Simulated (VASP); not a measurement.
Method: PBE GGA with D3 dispersion (Becke-Johnson damping), VASP's PBE PAW potentials (set 64) (plane waves; VASP).

VASP input:

KPOINTS:
```
k-points along high-symmetry lines
15
Line-mode
Reciprocal
  0.000000   0.000000   0.000000 ! GAMMA
  0.500000   0.000000   0.500000 ! X

  0.500000   0.000000   0.500000 ! X
  0.625000   0.250000   0.625000 ! U

  0.375000   0.375000   0.750000 ! K
  0.000000   0.000000   0.000000 ! GAMMA

  0.000000   0.000000   0.000000 ! GAMMA
  0.500000   0.500000   0.500000 ! L

  0.500000   0.500000   0.500000 ! L
  0.500000   0.250000   0.750000 ! W

  0.500000   0.250000   0.750000 ! W
  0.500000   0.000000   0.500000 ! X
```

POSCAR:
```
EuO
1
    0.0000000000     2.4652267545     2.4652267545
    2.4652267545     0.0000000000     2.4652267545
    2.4652267545     2.4652267545     0.0000000000
Eu O
1 1
Direct
  0.0000000000   0.0000000000   0.0000000000
  0.5000000000   0.5000000000   0.5000000000
```

### INCAR
```
SYSTEM = EuO
PREC = Accurate
ENCUT = 520
EDIFF = 1E-7
NELM = 100
ALGO = Normal
LREAL = .FALSE.
LASPH = .TRUE.
ISMEAR = 0
SIGMA = 0.05
GGA = PE
IVDW = 12
LMAXMIX = 6
LWAVE = .FALSE.
LCHARG = .FALSE.
LORBIT = 11
ICHARG = 11
```

POTCAR, in this order: Eu_2 O (PBE.64 set). Program: vasp_std. Read from the step before: CHGCAR.

What VASP printed:

OUTCAR:
```
 ion  position               nearest neighbor table
   1  0.000  0.000  0.000-   2 2.47   2 2.47   2 2.47   2 2.47   2 2.47   2 2.47
   2  0.500  0.500  0.500-   1 2.47   1 2.47   1 2.47   1 2.47   1 2.47   1 2.47
  LATTYP: Found a face centered cubic cell.
 ALAT       =     4.9304535090
 Subroutine PRICEL returns:
 Original cell was already a primitive cell.
 Subroutine GETGRP returns: Found 48 space group operations
The static configuration has the point symmetry O_h .
The dynamic configuration has the point symmetry O_h .
 Subroutine INISYM returns: Found 48 space group operations
   k-points           NKPTS =     90   k-points in BZ     NKDIM =     90   number of bands    NBANDS=     11
   number of dos      NEDOS =    301   number of ions     NIONS =      2
   total plane-waves  NPLWV =  21952
   dimension x,y,z NGX =    28 NGY =   28 NGZ =   28
   dimension x,y,z NGXF=    56 NGYF=   56 NGZF=   56
   ions per type =               1   1
   PREC   = accura    normal or accurate (medium, high low for compatibility)
   ISTART =      0    job   : 0-new  1-cont  2-samecut
   ICHARG =     11    charge: 1-file 2-atom 10-const
   ISPIN  =      1    spin polarized calculation?
   LNONCOLLINEAR =      F non collinear calculations
   LSORBIT =      F    spin-orbit coupling
   INIWAV =      1    electr: 0-lowe 1-rand  2-diag
   ENCUT  =  520.0 eV  38.22 Ry    6.18 a.u.   6.48  6.48  6.48*2*pi/ulx,y,z
   NELM   =    100;   NELMIN=  2; NELMDL= -5     # of ELM steps
   EDIFF  = 0.1E-06   stopping-criterion for ELM
   LREAL  =      F    real-space projection
   NLSPLINE    = F    spline interpolate recip. space projectors
   LMAXMIX     =    6 max onsite mixed and CHGCAR
   VOSKOWN=      0    Vosko Wilk Nusair interpolation
   EDIFFG = 0.1E-05   stopping-criterion for IOM
   NSW    =      0    number of steps for IOM
   NBLOCK =      1;   KBLOCK =      1    inner block; outer block
   IBRION =     -1    ionic relax: 0-MD 1-quasi-New 2-CG
   NFREE  =      0    steps in history (QN), initial steepest desc. (CG)
   ISIF   =      2    stress and relaxation
   ISYM   =      2    0-nonsym 1-usesym 2-fastsym
   TEIN   =    0.0    initial temperature
   TEBEG  =    0.0;   TEEND  =   0.0 temperature during run
...
```

**OSZICAR**
```
       N       E                     dE             d eps       ncg     rms          rms(c)
DAV:   1     0.866592952382E+02    0.86659E+02   -0.62773E+03  2068   0.122E+03
DAV:   2    -0.258014253179E+01   -0.89239E+02   -0.84321E+02  2825   0.324E+02
DAV:   3    -0.112592340247E+02   -0.86791E+01   -0.77284E+01  3198   0.899E+01
DAV:   4    -0.114427203916E+02   -0.18349E+00   -0.18270E+00  3090   0.106E+01
DAV:   5    -0.114447934114E+02   -0.20730E-02   -0.20715E-02  2807   0.885E-01
DAV:   6    -0.114448443233E+02   -0.50912E-04   -0.50906E-04  2948   0.105E-01
DAV:   7    -0.114448446568E+02   -0.33349E-06   -0.33350E-06  2912   0.109E-02
DAV:   8    -0.114448446607E+02   -0.39092E-08   -0.38926E-08  2210   0.113E-03
   1 F= -.12053357E+02 E0= -.12053357E+02  d E =-.580768E-16
```

OUTCAR:
```
 val. band max:        1.7205280491   @ k =   0.5000   0.0000   0.5000

 cond. band min:       4.3633323614   @ k =   0.5000   0.0000   0.5000



 k-point     1 :       0.0000    0.0000    0.0000
  band No.  band energies     occupation
      1     -13.7560      2.00000
      2     -12.5383      2.00000
      3     -12.5383      2.00000
      4     -12.5383      2.00000
      5       1.6295      2.00000
      6       1.6295      2.00000
      7       1.6295      2.00000
      8       6.3757      0.00000
      9       7.7489      0.00000
     10       7.7489      0.00000
     11       7.7489      0.00000

 k-point     2 :       0.0357    0.0000    0.0357
  band No.  band energies     occupation
      1     -13.8388      2.00000
      2     -12.5461      2.00000
      3     -12.5461      2.00000
      4     -12.4522      2.00000
      5       1.5134      2.00000
      6       1.6220      2.00000
      7       1.6220      2.00000
      8       6.4713      0.00000
      9       7.6694      0.00000
     10       7.8192      0.00000
     11       7.8192      0.00000

 k-point     3 :       0.0714    0.0000    0.0714
  band No.  band energies     occupation
      1     -14.0310      2.00000
      2     -12.5689      2.00000
      3     -12.5689      2.00000
      4     -12.2543      2.00000
      5       1.2146      2.00000
      6       1.6021      2.00000
      7       1.6021      2.00000
      8       6.7170      0.00000
      9       7.4492      0.00000
     10       8.0259      0.00000
     11       8.0259      0.00000

 k-point     4 :       0.1071    0.0000    0.1071
  band No.  band energies     occupation
      1     -14.2535      2.00000
      2     -12.6054      2.00000
      3     -12.6054      2.00000
      4     -12.0334      2.00000
      5       0.8365      2.00000
      6       1.5758      2.00000
      7       1.5758      2.00000
      8       7.0377      0.00000
      9       7.1313      0.00000
     10       8.3581      0.00000
...
```

The 4f electrons are frozen in the core of the lanthanide potential, so 4f levels, which can set the real gap, and their magnetism are missing. The density is held fixed in this step, so its total energy and stress have no physical meaning.

The compound is EuO in the rock salt structure. It was relaxed first, which changed the volume by -12 %.
